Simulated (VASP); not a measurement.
These are PBE GGA, VASP's PBE PAW potentials (set 64) (plane waves; VASP) values and carry that method's errors.

Input for VASP

File KPOINTS:
```
Automatic
0
Gamma
  1 1 1
0 0 0
```

INCAR:
```
# general
SYSTEM      =  C31Si32
PREC        =  Normal
ENCUT       =  400   # plane-wave cut-off (eV)
LREAL       =  Auto
LASPH       =  .TRUE.   # aspherical one-centre terms
ISYM        =  0
NELECT      =  250.0

# electronic loop
EDIFF       =  1E-6   # SCF stop (eV)
NELM        =  100
NELMIN      =  4
ALGO        =  Fast   # Davidson, then RMM-DIIS

# smearing
ISMEAR      =  0   # Gaussian
SIGMA       =  0.05   # width (eV)

# functional
GGA         =  PE   # PBE

# spin
ISPIN       =  2
MAGMOM      =  63*0.0317
NUPDOWN     =  2

# output
LWAVE       =  .TRUE.
LCHARG      =  .FALSE.
LORBIT      =  11

# other
LHYPERFINE  =  .TRUE.
```

File POSCAR:
```
C31Si32
1.0
  8.7583314357   0.0000000000   0.0000000000
  0.0000000000   8.7583314357   0.0000000000
  0.0000000000   0.0000000000   8.7583314357
Si C
32 31
Cartesian
  4.3613005364   8.7451192895   8.7439147483
  6.5762388463   2.1928121967   8.7395964504
  6.5762078707   8.7407658847   2.1937613975
  8.7567433321   8.7489652340   8.7496716802
  2.1881643534   2.1811816660   8.7459886949
  4.3722701600   4.3741848644   8.7381561796
  6.5878895826   6.5802258035   8.7435263251
  2.1882815566   8.7468155103   2.1808144493
  4.3035516732   2.1201987065   2.1161238806
  6.6436295499   4.4475602453   2.1163338984
  4.3741036878   8.7410117862   4.3722411393
  6.6524696780   2.1119609616   4.4533478944
  6.5896272014   8.7422649747   6.5817766106
  0.0024120392   4.3851982315   8.7462411276
  2.1918317611   6.5763032831   8.7486358945
  0.0106146274   2.1917283015   2.1926020371
  2.1808878248   4.3756657380   2.1914339857
  4.3725660734   6.5849846236   2.1931224851
  0.0046012621   8.7445599010   4.3850322094
  2.1814647125   2.1915469778   4.3742871048
  4.3013464331   4.4494938992   4.4474367791
  6.5751523254   6.5833631981   4.3726008054
  2.1940212476   8.7492434363   6.5755281559
  4.3739079347   2.1936755151   6.5843823245
  6.5759167158   4.3727654428   6.5843012136
  0.0016549971   6.5775015420   2.1807410256
  0.0099288684   4.3736562676   4.3737314298
  2.1875829421   6.5781131205   4.3836157507
  0.0047328499   2.1793814312   6.5799003710
  2.1868800221   4.3852273730   6.5779741503
  4.3599296754   6.5807555757   6.5797652781
  8.7564860124   6.5741612326   6.5752571600
  5.4862754401   1.0984912123   1.0955488114
  7.6623391032   3.2720178890   1.0976169802
  7.6652610727   1.0969615312   3.2719334105
  1.0958189771   1.0919576634   1.0900714797
  3.2859904221   3.2954103264   1.0959848861
  5.4622399853   5.4699679551   1.0940616835
  7.6646299937   7.6631350867   1.0920248118
  3.2877250324   1.1003094839   3.2920964085
  7.6611788249   5.4657968838   3.2922920118
  5.4642411414   1.0949083444   5.4699176612
  7.6654827066   3.2935333643   5.4680569730
  7.6660304019   1.0925280839   7.6624928706
  1.0950408755   5.4758239401   1.0893809466
  3.2832844796   7.6618269878   1.0910631637
  1.0963811069   3.2838823662   3.2806804621
  3.2862344362   5.4686220299   3.2705255648
  5.4747858510   7.6629367122   3.2802134898
  1.0973393367   1.0910311266   5.4732141194
  3.2864490276   3.2726138400   5.4662239742
  5.4848957165   5.4695411423   5.4678198149
  7.6657874335   7.6597270202   5.4710682966
  3.2842978649   1.0943946946   7.6593978804
  5.4750896644   3.2838519170   7.6597892350
  7.6650747821   5.4728253677   7.6594618188
  1.0953890218   7.6614735620   3.2808173645
  1.0946320970   5.4743182822   5.4720614109
  3.2839359663   7.6640326431   5.4698184188
  1.0956483034   3.2833366381   7.6617919186
  3.2819199272   5.4740905034   7.6603449564
  5.4740343958   7.6615203902   7.6608642046
  1.0952816639   7.6626968250   7.6596264781
```

POTCAR, in this order: Si C (PBE.64 set). Program: vasp_gam. Read from the step before: WAVECAR.

Output of the run:

### OSZICAR
```
       N       E                     dE             d eps       ncg     rms          rms(c)
DAV:   1    -0.482859740197E+03   -0.48286E+03   -0.14147E-06   528   0.256E-03    0.866E-04
RMM:   2    -0.482859740188E+03    0.87930E-08   -0.26897E-07   378   0.127E-03    0.485E-04
RMM:   3    -0.482859740182E+03    0.60099E-08   -0.36697E-08   240   0.551E-04    0.208E-04
RMM:   4    -0.482859740180E+03    0.23356E-08   -0.36555E-09   148   0.475E-04
   1 F= -.48285974E+03 E0= -.48284007E+03  d E =-.393418E-01  mag=     2.0000
```

### OUTCAR
```
------------------------ aborting loop because EDIFF is reached ----------------------------------------
  FORCE on cell =-STRESS in cart. coord.  units (eV):
  Direction    XX          YY          ZZ          XY          YZ          ZX
  --------------------------------------------------------------------------------------
  Total      -28.1800527    -26.7788001    -26.6395504      0.7108760     -0.0813278     -0.0506997
  in kB      -67.2029373    -63.8612724    -63.5291940      1.6952756     -0.1939480     -0.1209071
  external PRESSURE =     -64.8644679 kB  Pullay stress =       0.0000000 kB
  volume of cell :      671.84
      direct lattice vectors                 reciprocal lattice vectors
     8.758331436  0.000000000  0.000000000     0.114176999  0.000000000  0.000000000
     0.000000000  8.758331436  0.000000000     0.000000000  0.114176999  0.000000000
     0.000000000  0.000000000  8.758331436     0.000000000  0.000000000  0.114176999
 POSITION                                       TOTAL-FORCE (eV/Angst)
 -----------------------------------------------------------------------------------
      4.36130      8.74512      8.74391        -0.006588     -0.014583     -0.002055
      6.57624      2.19281      8.73960         0.008763      0.008135     -0.008365
      6.57621      8.74077      2.19376         0.010543     -0.015066      0.001358
      8.75674      8.74897      8.74967        -0.000977     -0.008335      0.001127
      2.18816      2.18118      8.74599         0.000447      0.006134     -0.002568
      4.37227      4.37418      8.73816        -0.008254      0.000162     -0.003940
      6.58789      6.58023      8.74353         0.003585      0.004089      0.000965
      2.18828      8.74682      2.18081         0.002435     -0.011963     -0.002033
      4.30355      2.12020      2.11612         0.002047      0.005466      0.005407
      6.64363      4.44756      2.11633        -0.001055     -0.000450      0.001517
      4.37410      8.74101      4.37224        -0.010942     -0.020317      0.011312
      6.65247      2.11196      4.45335        -0.016577      0.017775     -0.013806
      6.58963      8.74226      6.58178        -0.003957     -0.007446     -0.007147
      0.00241      4.38520      8.74624         0.003568      0.000829     -0.002534
      2.19183      6.57630      8.74864         0.007870     -0.006014     -0.000599
      0.01061      2.19173      2.19260        -0.003725      0.002982      0.000443
      2.18089      4.37567      2.19143         0.003240     -0.002527     -0.000094
      4.37257      6.58498      2.19312        -0.005329      0.010430     -0.004368
      0.00460      8.74456      4.38503         0.000220     -0.007535      0.003714
      2.18146      2.19155      4.37429         0.003922      0.011605      0.006824
      4.30135      4.44949      4.44744         0.008158     -0.002275     -0.005266
      6.57515      6.58336      4.37260         0.007542      0.017325      0.008435
      2.19402      8.74924      6.57553         0.001686     -0.007037     -0.002685
      4.37391      2.19368      6.58438        -0.009780     -0.000592      0.007108
      6.57592      4.37277      6.58430         0.010601      0.003637      0.004359
      0.00165      6.57750      2.18074         0.003592      0.009345     -0.000531
      0.00993      4.37366      4.37373         0.005235     -0.002749      0.005332
      2.18758      6.57811      4.38362         0.003907      0.002042      0.007388
      0.00473      2.17938      6.57990        -0.002756      0.015093     -0.002461
      2.18688      4.38523      6.57797         0.009301     -0.003588     -0.001281
      4.35993      6.58076      6.57977        -0.007283     -0.000297      0.000225
      8.75649      6.57416      6.57526        -0.003144      0.005791     -0.003737
      5.48628      1.09849      1.09555         0.002740     -0.012146     -0.003843
      7.66234      3.27202      1.09762        -0.005176      0.001287      0.002395
      7.66526      1.09696      3.27193        -0.012664      0.008474     -0.006196
      1.09582      1.09196      1.09007        -0.012839      0.008311      0.007088
      3.28599      3.29541      1.09598         0.009791     -0.004692      0.005070
      5.46224      5.46997      1.09406         0.000987     -0.001392      0.005780
      7.66463      7.66314      1.09202         0.002065      0.003211     -0.001680
      3.28773      1.10031      3.29210        -0.000119     -0.006433     -0.000785
      7.66118      5.46580      3.29229        -0.001712      0.006840     -0.003008
      5.46424      1.09491      5.46992        -0.003872      0.006980     -0.004931
      7.66548      3.29353      5.46806        -0.018314     -0.004550     -0.004653
      7.66603      1.09253      7.66249        -0.003293      0.007922     -0.003074
      1.09504      5.47582      1.08938         0.003262     -0.019172      0.010911
      3.28328      7.66183      1.09106         0.011076      0.010295      0.007314
      1.09638      3.28388      3.28068        -0.001558     -0.005176     -0.003236
      3.28623      5.46862      3.27053        -0.001444      0.000957     -0.002128
      5.47479      7.66294      3.28021        -0.000624     -0.002429      0.001870
      1.09734      1.09103      5.47321         0.001021      0.010864     -0.013617
      3.28645      3.27261      5.46622        -0.003458     -0.010130      0.004177
      5.48490      5.46954      5.46782         0.018228      0.004400      0.005379
      7.66579      7.65973      5.47107        -0.006994      0.005301     -0.009408
      3.28430      1.09439      7.65940         0.007338      0.001109      0.000926
      5.47509      3.28385      7.65979        -0.004310     -0.004193      0.001931
      7.66507      5.47283      7.65946        -0.001355     -0.007522      0.003417
      1.09539      7.66147      3.28082         0.000072      0.004206      0.005213
      1.09463      5.47432      5.47206        -0.003583     -0.007356     -0.008387
      3.28394      7.66403      5.46982         0.003031      0.000724     -0.007238
      1.09565      3.28334      7.66179        -0.004308     -0.005486     -0.000969
      3.28192      5.47409      7.66034         0.012302     -0.012306      0.004272
      5.47403      7.66152      7.66086         0.000474      0.009095      0.004924
      1.09528      7.66270      7.65963        -0.003061      0.002942      0.000440
 -----------------------------------------------------------------------------------
    total drift:                                0.032415     -0.067797     -0.121926
  FREE ENERGIE OF THE ION-ELECTRON SYSTEM (eV)
  ---------------------------------------------------
  free  energy   TOTEN  =      -482.8597401798 eV

  energy  without entropy=     -482.8203983479  energy(sigma->0) =     -482.84006926

 total charge

# of ion       s       p       d       tot
------------------------------------------
    1        0.696   0.947   0.000   1.642
    2        0.695   0.954   0.000   1.650
    3        0.695   0.954   0.000   1.650
    4        0.694   0.955   0.000   1.649
    5        0.696   0.948   0.000   1.644
    6        0.695   0.954   0.000   1.649
    7        0.696   0.947   0.000   1.643
    8        0.696   0.947   0.000   1.643
    9        0.729   0.900   0.000   1.629
   10        0.729   0.900   0.000   1.629
   11        0.695   0.954   0.000   1.650
   12        0.730   0.900   0.000   1.630
   13        0.696   0.947   0.000   1.643
   14        0.696   0.947   0.000   1.643
   15        0.694   0.955   0.000   1.649
   16        0.695   0.955   0.000   1.651
   17        0.695   0.956   0.000   1.651
   18        0.695   0.954   0.000   1.650
   19        0.696   0.948   0.000   1.644
   20        0.695   0.955   0.000   1.651
   21        0.729   0.900   0.000   1.629
...
```
(Selected blocks of OUTCAR.)

At this cut-off the stress carries a Pulay error, which pulls relaxed volumes low. The cell is charged, with a uniform compensating background.  The supercell is sampled at Γ alone, which is coarse: total energies, pressure and levels can be off, energies of defects by several tenths of an eV.

The cell is a supercell with a defect, built from SiC (zinc blende): vac_C (a carbon vacancy), charge +2. NUPDOWN = 2 holds it in a triplet, an excited spin state: the ground state of this vacancy at charge +2 is a closed-shell singlet, so the energy and forces here aren't those of the ground state.
